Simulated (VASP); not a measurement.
All values below come from revPBE GGA, VASP's PBE PAW potentials (set 64) (plane waves; VASP 6.6.1).

A VASP calculation is set up with these files.

**INCAR**
```
! general
SYSTEM=MgF2
PREC  =Accurate
ENCUT =240   ! plane-wave cut-off (eV)
LREAL =.FALSE.   ! projection in real space or not
LASPH =.TRUE.   ! aspherical one-centre terms

! electronic loop
EDIFF =1E-6
NELM  =100   ! most electronic steps
ALGO  =Normal   ! blocked Davidson

! smearing
ISMEAR=0   ! Gaussian
SIGMA =0.01   ! width (eV)

! functional
GGA   =RE   ! revPBE

! ions
IBRION=2   ! conjugate gradients
NSW   =50
ISIF  =3   ! ions, shape and volume
EDIFFG=-0.01   ! ionic stop

! output
LWAVE =.FALSE.
LCHARG=.FALSE.
```

**POSCAR**
```
MgF2
1.0
  4.6221230000   0.0000000000   0.0000000000
  0.0000000000   4.6221230000   0.0000000000
  0.0000000000   0.0000000000   3.0523520000
Mg F
2 4
Cartesian
  2.3110615000   2.3110615000   1.5261760000
  0.0000000000   0.0000000000   0.0000000000
  3.2219895008   3.2219895008   0.0000000000
  1.4001334992   1.4001334992   0.0000000000
  3.7111949992   0.9109280008   1.5261760000
  0.9109280008   3.7111949992   1.5261760000
```

**KPOINTS**
```
Automatic mesh
0
Gamma
  3 3 3
0.5 0.5 0.5
```

POTCAR, in this order: Mg F (PBE.64 set). Program: vasp_std.

Output

OSZICAR:
```
       N       E                     dE             d eps       ncg     rms          rms(c)
DAV:   1     0.105407417874E+03    0.10541E+03   -0.12427E+04   284   0.796E+02
DAV:   2    -0.280120171981E+02   -0.13342E+03   -0.13207E+03   304   0.242E+02
DAV:   3    -0.320357449539E+02   -0.40237E+01   -0.40204E+01   280   0.439E+01
DAV:   4    -0.320496459706E+02   -0.13901E-01   -0.13900E-01   264   0.283E+00
DAV:   5    -0.320497332118E+02   -0.87241E-04   -0.87232E-04   284   0.209E-01    0.120E+01
DAV:   6    -0.311305532322E+02    0.91918E+00   -0.18883E-01   248   0.453E+00    0.689E+00
DAV:   7    -0.311926702906E+02   -0.62117E-01   -0.27894E-01   244   0.458E+00    0.487E-01
DAV:   8    -0.311975224628E+02   -0.48522E-02   -0.48088E-03   276   0.667E-01    0.334E-01
DAV:   9    -0.312000161312E+02   -0.24937E-02   -0.20647E-02   252   0.104E+00    0.209E-01
DAV:  10    -0.311991842009E+02    0.83193E-03   -0.21276E-03   256   0.333E-01    0.575E-02
DAV:  11    -0.311992402752E+02   -0.56074E-04   -0.39997E-04   280   0.143E-01    0.509E-03
DAV:  12    -0.311992501047E+02   -0.98295E-05   -0.50117E-06   252   0.186E-02    0.309E-03
DAV:  13    -0.311992507944E+02   -0.68963E-06   -0.13495E-06   180   0.956E-03
   1 F= -.31199251E+02 E0= -.31199251E+02  d E =-.311993E+02
       N       E                     dE             d eps       ncg     rms          rms(c)
```

### OUTCAR
```
------------------------ aborting loop because EDIFF is reached ----------------------------------------
  FORCE on cell =-STRESS in cart. coord.  units (eV):
  Direction    XX          YY          ZZ          XY          YZ          ZX
  --------------------------------------------------------------------------------------
  Total      -77.7908764    -77.7908764    -76.8093738      0.0000000      0.0000000      0.0000000
  in kB    -1911.2682027  -1911.2682027  -1887.1533596      0.0000000      0.0000000      0.0000000
  external PRESSURE =   -1903.2299217 kB  Pullay stress =       0.0000000 kB
  volume of cell :       65.21
      direct lattice vectors                 reciprocal lattice vectors
     4.622123000  0.000000000  0.000000000     0.216350798  0.000000000  0.000000000
     0.000000000  4.622123000  0.000000000     0.000000000  0.216350798  0.000000000
     0.000000000  0.000000000  3.052352000     0.000000000  0.000000000  0.327616212
 POSITION                                       TOTAL-FORCE (eV/Angst)
 -----------------------------------------------------------------------------------
      2.31106      2.31106      1.52618         0.000000     -0.000000      0.000000
      0.00000      0.00000      0.00000         0.000000     -0.000000      0.000000
      3.22199      3.22199      0.00000         0.139065      0.139065     -0.000000
      1.40013      1.40013      0.00000        -0.139065     -0.139065      0.000000
      3.71119      0.91093      1.52618        -0.139065      0.139065     -0.000000
      0.91093      3.71119      1.52618         0.139065     -0.139065      0.000000
 -----------------------------------------------------------------------------------
    total drift:                                0.000000     -0.000000     -0.000000
  FREE ENERGIE OF THE ION-ELECTRON SYSTEM (eV)
  ---------------------------------------------------
  free  energy   TOTEN  =       -31.1992507944 eV

  energy  without entropy=      -31.1992507944  energy(sigma->0) =      -31.19925079
```
(Selected blocks of OUTCAR.)

File stdout:
```
...
 POSCAR, INCAR and KPOINTS ok, starting setup
 WAVECAR not read
 entering main loop
       N       E                     dE             d eps       ncg     rms          rms(c)
DAV:   1     0.105407417874E+03    0.10541E+03   -0.12427E+04   284   0.796E+02
DAV:   2    -0.280120171981E+02   -0.13342E+03   -0.13207E+03   304   0.242E+02
DAV:   3    -0.320357449539E+02   -0.40237E+01   -0.40204E+01   280   0.439E+01
DAV:   4    -0.320496459706E+02   -0.13901E-01   -0.13900E-01   264   0.283E+00
DAV:   5    -0.320497332118E+02   -0.87241E-04   -0.87232E-04   284   0.209E-01    0.120E+01
DAV:   6    -0.311305532322E+02    0.91918E+00   -0.18883E-01   248   0.453E+00    0.689E+00
DAV:   7    -0.311926702906E+02   -0.62117E-01   -0.27894E-01   244   0.458E+00    0.487E-01
DAV:   8    -0.311975224628E+02   -0.48522E-02   -0.48088E-03   276   0.667E-01    0.334E-01
DAV:   9    -0.312000161312E+02   -0.24937E-02   -0.20647E-02   252   0.104E+00    0.209E-01
DAV:  10    -0.311991842009E+02    0.83193E-03   -0.21276E-03   256   0.333E-01    0.575E-02
DAV:  11    -0.311992402752E+02   -0.56074E-04   -0.39997E-04   280   0.143E-01    0.509E-03
DAV:  12    -0.311992501047E+02   -0.98295E-05   -0.50117E-06   252   0.186E-02    0.309E-03
DAV:  13    -0.311992507944E+02   -0.68963E-06   -0.13495E-06   180   0.956E-03
   1 F= -.31199251E+02 E0= -.31199251E+02  d E =-.311993E+02
 curvature:   0.00 expect dE= 0.000E+00 dE for cont linesearch  0.000E+00
 trial: gam= 0.00000 g(F)=  0.746E-02 g(S)=  0.145E+03 ort = 0.000E+00 (trialstep = 0.100E+01)
 search vector abs. value=  0.145E+03
 bond charge predicted
       N       E                     dE             d eps       ncg     rms          rms(c)

 -----------------------------------------------------------------------------
|                                                                             |
|     EEEEEEE  RRRRRR   RRRRRR   OOOOOOO  RRRRRR      ###     ###     ###     |
|     E        R     R  R     R  O     O  R     R     ###     ###     ###     |
|     E        R     R  R     R  O     O  R     R     ###     ###     ###     |
|     EEEEE    RRRRRR   RRRRRR   O     O  RRRRRR       #       #       #      |
|     E        R   R    R   R    O     O  R   R                               |
|     E        R    R   R    R   O     O  R    R      ###     ###     ###     |
|     EEEEEEE  R     R  R     R  OOOOOOO  R     R     ###     ###     ###     |
|                                                                             |
|     ERROR FEXCP: supplied Exchange-correletion table                        |
|      is too small, maximal index : 6543                                     |
|                                                                             |
|       ---->  I REFUSE TO CONTINUE WITH THIS SICK JOB ... BYE!!! <----       |
|                                                                             |
 -----------------------------------------------------------------------------
```

VASP stops with an error: ERROR FEXCP: supplied Exchange-correletion table is too small, maximal index : 6543 ----> I REFUSE TO CONTINUE WITH THIS SICK JOB ... BYE!!! <----

The run did not end as a converged relaxation. At this cut-off the stress carries a Pulay error, which pulls relaxed volumes low.

The structure comes from a computed database's MgF2 entry; how it stands against other phases isn't given here. The cell was not relaxed at this level. The k-mesh is coarse (spacing up to 0.69 per Å, 2π included), so the numbers may not be converged in it. The run is one of a series of settings (EDIFFG = -0.01, ENCUT = 240, IBRION = 2, ISIF = 3, NSW = 50, KPOINTS 3×3×3 Γ-centred mesh shifted by (0.5, 0.5, 0.5) against the base run), some of them coarse on purpose.
